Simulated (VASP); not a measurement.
Level of theory: PBE GGA, VASP's PBE PAW potentials (set 64) (plane waves; VASP).

Input for VASP

POSCAR:
```
Sr(100) slab
1
    4.2563446135     0.0000000000     0.0000000000
    0.0000000000     4.2563446135    -0.0000000000
   -0.0000000000    -0.0000000000    32.9085873592
Sr
6
Direct
  0.0000000000   0.5000000000   0.2713600000
  0.5000000000   0.0000000000   0.3628160000
  0.0000000000   0.5000000000   0.4542720000
  0.5000000000   0.0000000000   0.5457280000
  0.0000000000   0.5000000000   0.6371840000
  0.5000000000   0.0000000000   0.7286400000
```

INCAR:
```
SYSTEM = Sr(100) slab
PREC = Normal
ENCUT = 400
EDIFF = 1E-5
NELM = 100
ALGO = Normal
LREAL = .FALSE.
LASPH = .TRUE.
ISMEAR = 1
SIGMA = 0.1
GGA = PE
LMAXMIX = 4
LWAVE = .TRUE.
LCHARG = .FALSE.
NELMIN = 4
LDIPOL = .TRUE.
IDIPOL = 3
DIPOL = 0.5 0.5 0.5
IBRION = 2
ISIF = 2
NSW = 50
EDIFFG = -0.03
```

KPOINTS:
```
Automatic mesh
0
G
  7 7 1
```

POTCAR, in this order: Sr_sv (PBE.64 set). Program: vasp_std.

Output

OSZICAR:
```
       N       E                     dE             d eps       ncg     rms          rms(c)
DAV:   1     0.352811578389E+03    0.35281E+03   -0.24798E+04   968   0.107E+03
DAV:   2     0.301721046506E+02   -0.32264E+03   -0.31960E+03   856   0.275E+02
DAV:   3    -0.620556209839E+01   -0.36378E+02   -0.36068E+02  1056   0.593E+01
DAV:   4    -0.962548594542E+01   -0.34199E+01   -0.34043E+01  1136   0.197E+01
DAV:   5    -0.982866327372E+01   -0.20318E+00   -0.20289E+00  1108   0.408E+00    0.289E+01
DAV:   6    -0.100562974695E+02   -0.22763E+00   -0.12695E+01   960   0.852E+00    0.206E+01
DAV:   7    -0.118442065403E+02   -0.17879E+01   -0.28636E+01   960   0.854E+00    0.243E+01
DAV:   8    -0.912759137504E+01    0.27166E+01   -0.13241E+01   928   0.539E+00    0.561E+00
DAV:   9    -0.905524249778E+01    0.72349E-01   -0.12955E+00  1008   0.254E+00    0.245E+00
DAV:  10    -0.905878905517E+01   -0.35466E-02   -0.14244E-01   920   0.938E-01    0.168E+00
DAV:  11    -0.904972365390E+01    0.90654E-02   -0.20905E-02  1024   0.314E-01    0.114E+00
DAV:  12    -0.904663987791E+01    0.30838E-02   -0.15891E-02   912   0.560E-01    0.762E-01
DAV:  13    -0.904426156846E+01    0.23783E-02   -0.13617E-02   936   0.243E-01    0.239E-01
DAV:  14    -0.904469234827E+01   -0.43078E-03   -0.11336E-03   912   0.881E-02    0.141E-01
DAV:  15    -0.904499368825E+01   -0.30134E-03   -0.29085E-04   816   0.534E-02    0.779E-02
DAV:  16    -0.904519220484E+01   -0.19852E-03   -0.21950E-04   736   0.379E-02    0.407E-02
DAV:  17    -0.904530499172E+01   -0.11279E-03   -0.12981E-04   604   0.231E-02    0.490E-02
DAV:  18    -0.904532035339E+01   -0.15362E-04   -0.21988E-05   608   0.136E-02    0.216E-02
DAV:  19    -0.904536367513E+01   -0.43322E-04   -0.27523E-05   624   0.144E-02    0.144E-02
DAV:  20    -0.904539657397E+01   -0.32899E-04   -0.12131E-05   540   0.885E-03    0.132E-02
DAV:  21    -0.904540432102E+01   -0.77471E-05   -0.19174E-06   516   0.546E-03
   1 F= -.90454043E+01 E0= -.90440947E+01  d E =-.904540E+01
       N       E                     dE             d eps       ncg     rms          rms(c)
DAV:   1    -0.904567774260E+01   -0.28117E-03   -0.43179E-02   736   0.962E-01    0.626E-02
DAV:   2    -0.904575270172E+01   -0.74959E-04   -0.97051E-04   792   0.146E-01    0.315E-02
DAV:   3    -0.904576576954E+01   -0.13068E-04   -0.25236E-04  1080   0.371E-02    0.489E-02
DAV:   4    -0.904575551252E+01    0.10257E-04   -0.37438E-05   576   0.143E-02    0.178E-02
DAV:   5    -0.904575666922E+01   -0.11567E-05   -0.68294E-06   568   0.755E-03
   2 F= -.90457567E+01 E0= -.90444349E+01  d E =-.352348E-03
       N       E                     dE             d eps       ncg     rms          rms(c)
DAV:   1    -0.904592698470E+01   -0.17147E-03   -0.38858E-01   728   0.288E+00    0.189E-01
DAV:   2    -0.904657663317E+01   -0.64965E-03   -0.87932E-03   792   0.439E-01    0.950E-02
DAV:   3    -0.904667426912E+01   -0.97636E-04   -0.23542E-03  1248   0.112E-01    0.149E-01
DAV:   4    -0.904657432209E+01    0.99947E-04   -0.32347E-04   696   0.396E-02    0.529E-02
DAV:   5    -0.904656764971E+01    0.66724E-05   -0.98125E-05   712   0.229E-02
   3 F= -.90465676E+01 E0= -.90452167E+01  d E =-.116333E-02
       N       E                     dE             d eps       ncg     rms          rms(c)
DAV:   1    -0.904470625231E+01    0.18681E-02   -0.15553E+00   720   0.575E+00    0.382E-01
DAV:   2    -0.904730003581E+01   -0.25938E-02   -0.35344E-02   780   0.877E-01    0.190E-01
DAV:   3    -0.904767463519E+01   -0.37460E-03   -0.92738E-03  1256   0.221E-01    0.296E-01
DAV:   4    -0.904727850546E+01    0.39613E-03   -0.12997E-03   860   0.798E-02    0.103E-01
DAV:   5    -0.904725257476E+01    0.25931E-04   -0.41133E-04   848   0.454E-02    0.316E-02
DAV:   6    -0.904725716316E+01   -0.45884E-05   -0.54667E-05   620   0.181E-02
   4 F= -.90472572E+01 E0= -.90458401E+01  d E =-.185284E-02
```

OUTCAR:
```
------------------------ aborting loop because EDIFF is reached ----------------------------------------
  FORCE on cell =-STRESS in cart. coord.  units (eV):
  Direction    XX          YY          ZZ          XY          YZ          ZX
  --------------------------------------------------------------------------------------
  Total       -0.6618864     -0.6618864      0.0928906      0.0000000      0.0000000      0.0000000
  in kB       -1.7787348     -1.7787348      0.2496317      0.0000000      0.0000000      0.0000000
  external PRESSURE =      -1.1026126 kB  Pullay stress =       0.0000000 kB
  volume of cell :      596.19
      direct lattice vectors                 reciprocal lattice vectors
     4.256344613  0.000000000  0.000000000     0.234943382  0.000000000  0.000000000
     0.000000000  4.256344613  0.000000000     0.000000000  0.234943382  0.000000000
     0.000000000  0.000000000 32.908587359     0.000000000  0.000000000  0.030387205
 POSITION                                       TOTAL-FORCE (eV/Angst)
 -----------------------------------------------------------------------------------
      4.25634      2.12817      8.94449         0.000000      0.000000     -0.004666
      2.12817      0.00000     11.91516         0.000000      0.000000      0.000469
      4.25634      2.12817     14.94326        -0.000000     -0.000000     -0.018663
      2.12817      0.00000     17.96533         0.000000     -0.000000      0.018663
      4.25634      2.12817     20.99342         0.000000     -0.000000     -0.000469
      2.12817      0.00000     23.96409         0.000000      0.000000      0.004666
 -----------------------------------------------------------------------------------
    total drift:                                0.000000     -0.000000      0.000000
  FREE ENERGIE OF THE ION-ELECTRON SYSTEM (eV)
  ---------------------------------------------------
  free  energy   TOTEN  =        -9.0472571632 eV

  energy  without entropy=       -9.0430061003  energy(sigma->0) =       -9.04584014

 reached required accuracy - stopping structural energy minimisation
```
(Selected blocks of OUTCAR.)

**CONTCAR**
```
Sr(100) slab
   1.00000000000000
     4.2563446134999996    0.0000000000000000    0.0000000000000000
     0.0000000000000000    4.2563446134999996    0.0000000000000000
     0.0000000000000000    0.0000000000000000   32.9085873591999984
  Sr
     6
Direct
     1.0000000000000000    0.5000000000000000    0.2717981898188362
     0.5000000000000000    0.0000000000000000    0.3620685166018708
     1.0000000000000000    0.5000000000000000    0.4540838752847791
     0.5000000000000000    0.0000000000000000    0.5459161247152209
     1.0000000000000000    0.5000000000000000    0.6379314833981291
     0.5000000000000000    0.0000000000000000    0.7282018101811638
```

OUTCAR:
```
 val. band max:       -0.1631310218   @ k =   0.4286   0.4286   0.0000

 cond. band min:      -0.1277476152   @ k =   0.2857   0.2857   0.0000


 Fermi energy:        -0.1410977236

 k-point     1 :       0.0000    0.0000    0.0000
  band No.  band energies     occupation
      1     -37.2806      2.00000
      2     -37.2806      2.00000
      3     -36.7923      2.00000
      4     -36.7830      2.00000
      5     -36.6988      2.00000
      6     -36.6987      2.00000
      7     -19.2984      2.00000
      8     -19.2984      2.00000
      9     -19.1753      2.00000
     10     -19.1753      2.00000
     11     -19.1753      2.00000
     12     -19.1753      2.00000
     13     -18.8406      2.00000
     14     -18.7637      2.00000
     15     -18.7366      2.00000
     16     -18.7366      2.00000
     17     -18.7022      2.00000
     18     -18.7022      2.00000
     19     -18.6768      2.00000
     20     -18.6603      2.00000
     21     -18.6263      2.00000
     22     -18.6263      2.00000
     23     -18.6249      2.00000
     24     -18.6249      2.00000
     25      -3.7215      2.00000
     26      -3.4214      2.00000
     27      -2.9397      2.00000
     28      -2.2752      2.00000
     29      -1.5815      2.00000
     30      -1.0367      2.00000
     31       0.2128     -0.00001
     32       0.2708     -0.00000
     33       0.2715     -0.00000
     34       0.3418     -0.00000
     35       0.6134     -0.00000
     36       1.0020     -0.00000

 k-point     2 :       0.1429    0.0000    0.0000
  band No.  band energies     occupation
      1     -37.2797      2.00000
      2     -37.2797      2.00000
      3     -36.7909      2.00000
      4     -36.7825      2.00000
      5     -36.6979      2.00000
      6     -36.6979      2.00000
      7     -19.2963      2.00000
      8     -19.2963      2.00000
      9     -19.1956      2.00000
     10     -19.1956      2.00000
     11     -19.1736      2.00000
     12     -19.1736      2.00000
...
```

The cell is a thin slab with vacuum, built from Sr (fcc): (100) face.
